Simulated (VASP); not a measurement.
# Cd2SeS (P1) in VASP: single point with r2SCAN

Aim: the single point of Cd2SeS with r2SCAN.

Program: VASP 6.6.1. These are calculated values, not measurements. Logs are shortened: lines on timing, memory, paths and dates and some standing lists are left out, and cuts for length are marked.

## 1. The cell of the first run

The typed cell holds 16 atoms: a = 8.495 Å, b = 8.495 Å, c = 6.001 Å, α = 90.00°, β = 90.00°, γ = 90.00°.

## 2. Single point, r2SCAN

The input, POSCAR:

```
Cd2SeS
1.0
    8.4954953613      0.0000000000      0.0000000000
    0.0000000000      8.4954953613      0.0000000000
    0.0000000000      0.0000000000      6.0010680162
S Cd Se
4 8 4
Direct
    0.0036577031     -0.0025894900      0.0003682678
   -0.0012474846      0.4974838806     -0.0029829690
    0.5015877025      0.0120865230     -0.0138027097
    0.4918224097      0.5053145011     -0.0115057853
   -0.0035883723      0.2535383646      0.7488193748
    0.2490497505     -0.0034837286      0.2310012145
   -0.0008173744      0.7495578220      0.7720669033
    0.2457547101      0.4964330884      0.2348715256
    0.5121509476      0.2476591312      0.7597325989
    0.7483846120     -0.0014850223      0.2459022287
    0.5017386060      0.7497991264      0.7675288778
    0.7472781433      0.5008149400      0.2409684403
    0.2535281238      0.2430730537      0.5018729986
    0.2564641504      0.7451749110      0.4803000053
    0.7546366312      0.2554650327      0.5108282379
    0.7486471041      0.7477955940      0.4879836376
```

The input, INCAR.step1:

```
PREC = Accurate
ENCUT = 520
ISMEAR = -1
SIGMA = 0.026
LREAL = Auto
LASPH = True
NELM = 100
NBANDS = 86
GGA = PE
ALGO = Normal
EDIFF = 1E-4
LWAVE = True
LCHARG = False
```

The input, INCAR.step2:

```
PREC = Accurate
ENCUT = 520
EDIFF = 1E-7
ISMEAR = -1
SIGMA = 0.026
LREAL = Auto
LASPH = True
NELM = 100
ALGO = Normal
ISIF = 2
LWAVE = False
LCHARG = True
METAGGA = R2SCAN
LMIXTAU = True
LELF = True
LVHAR = True
NBANDS = 86
ISTART = 1
```

The input, KPOINTS:

```
regular mesh
0
Gamma
  2 2 2
```

Potentials or basis: VASP PAW PBE potentials, release 64 (S, Cd, Se).

Started as:

```console
$ cat potpaw_PBE.64/S/POTCAR potpaw_PBE.64/Cd/POTCAR potpaw_PBE.64/Se/POTCAR > POTCAR
$ cp INCAR.step1 INCAR
$ mpirun -np 1 vasp_std > vasp.out
$ cp INCAR.step2 INCAR
$ mpirun -np 1 vasp_std > vasp.out
```

OUTCAR:

```text
PREC = Accurate
   ENCUT = 520
   EDIFF = 1E-7
   ISMEAR = -1
   LREAL = Auto
   LASPH = True
   NELM = 100
   ISIF = 2
   METAGGA = R2SCAN
   ISTART = 1

 ion  position               nearest neighbor table
   1  0.004  0.997  0.000-   6 2.50   7 2.51  10 2.62   5 2.65
   2  0.999  0.497  0.997-   7 2.53   8 2.54   5 2.55  12 2.59
   3  0.502  0.012  0.986-   9 2.42  11 2.59   6 2.60  10 2.62
   4  0.492  0.505  0.988-  11 2.47   8 2.56   9 2.59  12 2.65
   5  0.996  0.254  0.749-  15 2.50   2 2.55  13 2.64   1 2.65
   6  0.249  0.997  0.231-   1 2.50   3 2.60  14 2.61  13 2.65
[... 8 lines left out ...]
  15  0.755  0.255  0.511-   5 2.50   9 2.55  12 2.64  10 2.70
  16  0.749  0.748  0.488-  12 2.57  10 2.58  11 2.69   7 2.73

  LATTYP: Found a simple tetragonal cell.
 ALAT       =     8.4954953613
 C/A-ratio  =     0.7063823545

  Lattice vectors:

 A1 = (   8.4954953613,   0.0000000000,   0.0000000000)
 A2 = (   0.0000000000,   8.4954953613,   0.0000000000)
 A3 = (   0.0000000000,   0.0000000000,   6.0010680162)

Analysis of symmetry for initial positions (statically):
=====================================================================
 Subroutine PRICEL returns:
 Original cell was already a primitive cell.

 Routine SETGRP: Setting up the symmetry group for a
 simple tetragonal supercell.

 Subroutine GETGRP returns: Found  1 space group operations
 (whereof  1 operations were pure point group operations)
 out of a pool of 16 trial point group operations.

The static configuration has the point symmetry C_1 .

Analysis of symmetry for dynamics (positions and initial velocities):
=====================================================================
 Subroutine PRICEL returns:
 Original cell was already a primitive cell.

 Routine SETGRP: Setting up the symmetry group for a
 simple tetragonal supercell.

 Subroutine GETGRP returns: Found  1 space group operations
 (whereof  1 operations were pure point group operations)
 out of a pool of 16 trial point group operations.

The dynamic configuration has the point symmetry C_1 .

 Subroutine INISYM returns: Found  1 space group operations
 (whereof  1 operations are pure point group operations),
 and found     1 'primitive' translations

----------------------------------------------------------------------------------------

                                     Primitive cell

  volume of cell :     433.1177

  direct lattice vectors                    reciprocal lattice vectors
     8.495495361  0.000000000  0.000000000     0.117709440  0.000000000  0.000000000
     0.000000000  8.495495361  0.000000000     0.000000000  0.117709440  0.000000000
     0.000000000  0.000000000  6.001068016     0.000000000  0.000000000  0.166637005

  length of vectors
     8.495495361  8.495495361  6.001068016     0.117709440  0.117709440  0.166637005

  position of ions in fractional coordinates (direct lattice)
     0.003657703  0.997410510  0.000368268
     0.998752515  0.497483881  0.997017031
     0.501587702  0.012086523  0.986197290
     0.491822410  0.505314501  0.988494215
     0.996411628  0.253538365  0.748819375
     0.249049750  0.996516271  0.231001214
[... 8 lines left out ...]
     0.754636631  0.255465033  0.510828238
     0.748647104  0.747795594  0.487983638

  ion indices of the primitive-cell ions
   primitive index   ion index
                 1           1
                 2           2
                 3           3
                 4           4
                 5           5
                 6           6
[... 8 lines left out ...]
                15          15
                16          16

----------------------------------------------------------------------------------------

 KPOINTS: regular mesh

Automatic generation of k-mesh.
 Grid dimensions read from file:
 generate k-points for:    2    2    2

 Generating k-lattice:

  Cartesian coordinates                     Fractional coordinates (reciprocal lattice)
     0.058854720  0.000000000  0.000000000     0.500000000  0.000000000  0.000000000
     0.000000000  0.058854720  0.000000000     0.000000000  0.500000000  0.000000000
     0.000000000  0.000000000  0.083318502     0.000000000  0.000000000  0.500000000

  Length of vectors
     0.058854720  0.058854720  0.083318502

  Shift w.r.t. Gamma in fractional coordinates (k-lattice)
     0.000000000  0.000000000  0.000000000

 Subroutine IBZKPT returns following result:
 ===========================================

 Found      8 irreducible k-points:

 Following reciprocal coordinates:
            Coordinates               Weight
  0.000000  0.000000  0.000000      1.000000
  0.500000  0.000000  0.000000      1.000000
  0.000000  0.500000  0.000000      1.000000
  0.500000  0.500000  0.000000      1.000000
  0.000000  0.000000  0.500000      1.000000
  0.500000  0.000000  0.500000      1.000000
  0.000000  0.500000  0.500000      1.000000
  0.500000  0.500000  0.500000      1.000000
   k-points           NKPTS =      8   k-points in BZ     NKDIM =      8   number of bands    NBANDS=     86
   number of dos      NEDOS =    301   number of ions     NIONS =     16
   total plane-waves  NPLWV = 196608
   dimension x,y,z NGX =    64 NGY =   64 NGZ =   48
   dimension x,y,z NGXF=   128 NGYF=  128 NGZF=   96
   ions per type =               4   8   4
   NGX,Y,Z   is equivalent  to a cutoff of  12.52, 12.52, 13.30 a.u.
   NGXF,Y,Z  is equivalent  to a cutoff of  25.05, 25.05, 26.59 a.u.
 SYSTEM =  unknown system
   PREC   = accura    normal or accurate (medium, high low for compatibility)
   ISTART =      1    job   : 0-new  1-cont  2-samecut
   ICHARG =      0    charge: 1-file 2-atom 10-const
   ISPIN  =      1    spin polarized calculation?
   LNONCOLLINEAR =      F non collinear calculations
   LSORBIT =      F    spin-orbit coupling
   LASPH  =      T    aspherical Exc in radial PAW
   ENCUT  =  520.0 eV  38.22 Ry    6.18 a.u.  15.80 15.80 11.16*2*pi/ulx,y,z
   NELM   =    100;   NELMIN=  2; NELMDL=  0     # of ELM steps
   EDIFF  = 0.1E-06   stopping-criterion for ELM
   LREAL  =      T    real-space projection
   EDIFFG = 0.1E-05   stopping-criterion for IOM
   NSW    =      0    number of steps for IOM
   IBRION =     -1    ionic relax: 0-MD 1-quasi-New 2-CG
   NFREE  =      0    steps in history (QN), initial steepest desc. (CG)
   ISIF   =      2    stress and relaxation
   ISYM   =      2    0-nonsym 1-usesym 2-fastsym
   POTIM  = 0.5000    time-step for ionic-motion
   TEBEG  =    0.0;   TEEND  =   0.0 temperature during run
   PSTRESS=    0.0 pullay stress
   NELECT =     144.0000    total number of electrons
   NUPDOWN=      -1.0000    fix difference up-down
   EMIN   =  10.00;   EMAX   =-10.00  energy-range for DOS
   EFERMI =   0.00;   METHOD = LEGACY
   ISMEAR =    -1;   SIGMA  =   0.03  broadening in eV -4-tet -1-fermi 0-gaus
   EFERMI_NEDOS =   21; number of points for ismear=-14 and -15
   IALGO  =     38    algorithm
   IMIX   =      4    mixing-type and parameters
     AMIX     =   0.40;   BMIX     =  1.00
     AMIX_MAG =   1.60;   BMIX_MAG =  1.00
  volume/ion in A,a.u.               =      27.07       182.68
  Fermi-wavevector in a.u.,A,eV,Ry     =   1.134123  2.143183 17.500304  1.286236
  Thomas-Fermi vector in A             =   2.270827
   LORBIT       =      0    0 simple, 1 ext, 2 COOP (PROOUT), +10 PAW based schemes
   METAGGA = R2SCAN    functional components
   LHFCALC =     F    Hartree Fock is set to
   AEXX    =    0.0000 exact exchange contribution
   IVDW    =     0    specifies the selected vdW correction
   LEPSILON=     F    determine dielectric tensor
   LRPA    =     F    only Hartree local field effects (RPA)
 non-spin polarized calculation
  energy-cutoff  :      520.00
  volume of cell :      433.12
 maximum number of plane-waves:     11712
 NGX is ok and might be reduce to    64
   NGX = 31   NGY = 31   NGZ = 23

 number of electron     143.9999997 magnetization

 Free energy of the ion-electron system (eV)
  ---------------------------------------------------
  ext. energy  EPLUGINS =         0.00000000
  ---------------------------------------------------
  free energy    TOTEN  =      -261.83978399 eV

  energy without entropy =     -261.83978399  energy(sigma->0) =     -261.83978399

 E-fermi :   1.3373     XC(G=0):  -9.4604

 val. band max:        0.7227734841   @ k =   0.0000   0.0000   0.0000
 cond. band min:       1.9011805248   @ k =   0.0000   0.0000   0.0000
 fundamental gap:      1.1784070406
 Fermi energy:         1.3373392006

 k-point     1 :       0.0000    0.0000    0.0000
  band No.  band energies     occupation
      1     -12.2516      2.00000
      2     -11.9518      2.00000
      3     -11.8444      2.00000
      4     -11.7837      2.00000
      5     -11.7472      2.00000
      6     -11.6734      2.00000
[... 76 lines left out ...]
     83       5.2859      0.00000
     84       6.6864      0.00000

 k-point     2 :       0.5000    0.0000    0.0000
  band No.  band energies     occupation
      1     -12.2028      2.00000
      2     -11.9712      2.00000
      3     -11.8959      2.00000
      4     -11.7654      2.00000
      5     -11.7249      2.00000
      6     -11.6937      2.00000
[... 511 lines left out ...]
     83       6.5976      0.00000
     84       6.7190      0.00000

 k-point     8 :       0.5000    0.5000    0.5000
  band No.  band energies     occupation
      1     -12.1141      2.00000
      2     -11.8498      2.00000
      3     -11.8459      2.00000
      4     -11.8383      2.00000
      5     -11.7498      2.00000
      6     -11.7447      2.00000
[... 76 lines left out ...]
     83       6.8139      0.00000
     84       6.9691      0.00000
 [bands above 84 left out]

------------------------ aborting loop because EDIFF is reached ----------------------------------------

  FORCE on cell =-STRESS in cart. coord.  units (eV):
  Direction    XX          YY          ZZ          XY          YZ          ZX
  --------------------------------------------------------------------------------------
  -------------------------------------------------------------------------------------
  Total        0.4871229      3.5147625      1.2268188      0.1807339     -0.8407960      0.5690735
  in kB        1.8019516     13.0017137      4.5382147      0.6685661     -3.1102498      2.1051013
  external PRESSURE =       6.4472934 kB  Pullay stress =       0.0000000 kB

 VOLUME and BASIS-vectors are now :
 -----------------------------------------------------------------------------
  energy-cutoff  :      520.00
  volume of cell :      433.12
      direct lattice vectors                 reciprocal lattice vectors
     8.495495361  0.000000000  0.000000000     0.117709440  0.000000000  0.000000000
     0.000000000  8.495495361  0.000000000     0.000000000  0.117709440  0.000000000
     0.000000000  0.000000000  6.001068016     0.000000000  0.000000000  0.166637005

 POSITION                                       TOTAL-FORCE (eV/Angst)
 -----------------------------------------------------------------------------------
      0.03107      8.47350      0.00221        -0.470117      0.355053     -0.169057
      8.48490      4.22637      5.98317        -0.217695     -0.052380      0.046837
      4.26124      0.10268      5.91824         0.122598     -0.868464      0.697535
      4.17828      4.29290      5.93202         0.425501     -0.484043      0.408497
      8.46501      2.15393      4.49372         0.792089     -0.243760      0.569930
      2.11580      8.46590      1.38625         0.254600      0.150273      0.069111
[... 8 lines left out ...]
      6.41101      2.17030      3.06552        -0.299675     -0.220920     -1.070356
      6.36013      6.35289      2.92842         0.150547      0.162487      0.692010
 -----------------------------------------------------------------------------------
    total drift:                                0.001279      0.003342     -0.004603

  FREE ENERGIE OF THE ION-ELECTRON SYSTEM (eV)
  ---------------------------------------------------
  free  energy   TOTEN  =      -261.8397839928 eV

  energy  without entropy=     -261.8397839928  energy(sigma->0) =     -261.83978399
```

Run time: 16 min. Hardware: 1 thread of Intel Xeon Platinum 8488C (Sapphire Rapids), shared host; peak memory 0.61 GiB.

Results:

```yaml
Free_energy: -261.8398 eV
Pressure: 0.6 GPa
Largest_force: 1.133 eV/Å
Band_gap_on_the_k_mesh: 1.18 eV
```

Forces on the atoms (eV/Å):
```
S   -0.470  0.355 -0.169
S   -0.218 -0.052  0.047
S    0.123 -0.868  0.698
S    0.426 -0.484  0.408
Cd   0.792 -0.244  0.570
Cd   0.255  0.150  0.069
Cd   0.195 -0.029 -0.575
Cd   0.087 -0.364  0.050
Cd  -0.613  0.677 -0.128
Cd   0.034  0.309 -0.322
Cd  -0.101  0.385 -0.426
Cd  -0.161 -0.183 -0.480
Se   0.069  0.192 -0.158
Se  -0.267  0.215  0.794
Se  -0.300 -0.221 -1.070
Se   0.151  0.162  0.692
```

Caveat: the k points lie up to 0.52 Å⁻¹ apart; the atoms stand as in a frame of molecular dynamics; the PAW data sets were made with another functional, which shifts forces and pressure a little.
